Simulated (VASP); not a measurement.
Calculation: r2SCAN meta-GGA, VASP's PBE PAW potentials (set 64) (plane waves; VASP).

VASP input:

INCAR:
```
! general
SYSTEM =ZrN
PREC   =Accurate
ENCUT  =520
LREAL  =.FALSE.
LASPH  =.TRUE.   ! aspherical one-centre terms

! electronic loop
EDIFF  =1E-8   ! SCF stop (eV)
NELM   =100   ! most electronic steps
ALGO   =Normal
LMAXMIX=4
LMIXTAU=.TRUE.

! smearing
ISMEAR =1   ! Methfessel-Paxton
SIGMA  =0.1   ! width (eV)

! functional
METAGGA=R2SCAN

! ions
IBRION =1   ! quasi-Newton
NSW    =30
ISIF   =2   ! forces and stress, cell fixed
EDIFFG =-0.001   ! ionic stop

! output
LWAVE  =.FALSE.
LCHARG =.FALSE.
```

### POSCAR
```
ZrN
1
    0.0000000000     2.2935768897     2.2935768897
    2.2935768897     0.0000000000     2.2935768897
    2.2935768897     2.2935768897    -0.0000000000
Zr N
1 1
Direct
  0.5000000000   0.5000000000   0.5000000000
  0.0000000000   0.0000000000   0.0000000000
```

**KPOINTS**
```
K-points
0
Gamma
12 12 12
```

POTCAR, in this order: Zr_sv N (PBE.64 set). Program: vasp_std.

Estimate the energy per atom (σ→0), band gap (on the k-mesh).

```json
{
 "energy per atom (σ→0)": "-17.923 eV/atom",
 "band gap (on the k-mesh)": "none (metal, semimetal or under 0.01 eV)"
}
```

### OSZICAR
```
...
DAV:  21    -0.358462756677E+02    0.59731E-06   -0.48751E-06  2168   0.180E-02    0.380E-03
DAV:  22    -0.358462749269E+02    0.74076E-06   -0.68263E-07  1828   0.878E-03    0.136E-03
DAV:  23    -0.358462753550E+02   -0.42803E-06   -0.20261E-07  2156   0.423E-03    0.830E-04
DAV:  24    -0.358462754633E+02   -0.10833E-06   -0.11138E-08  1020   0.144E-03    0.341E-04
DAV:  25    -0.358462754483E+02    0.14937E-07   -0.28488E-09   924   0.715E-04    0.619E-05
DAV:  26    -0.358462755072E+02   -0.58867E-07   -0.93384E-10   924   0.392E-04    0.928E-05
DAV:  27    -0.358462755013E+02    0.58697E-08   -0.33355E-10   908   0.208E-04
   1 F= -.35846276E+02 E0= -.35846523E+02  d E =-.358463E+02
```

The structure comes from a computed database's ZrN entry (Fm-3m); how it stands against other phases isn't given here. It was relaxed first. The start is the result of an earlier pass. The electron count is odd and the run is not spin-polarised, which forces a metal.
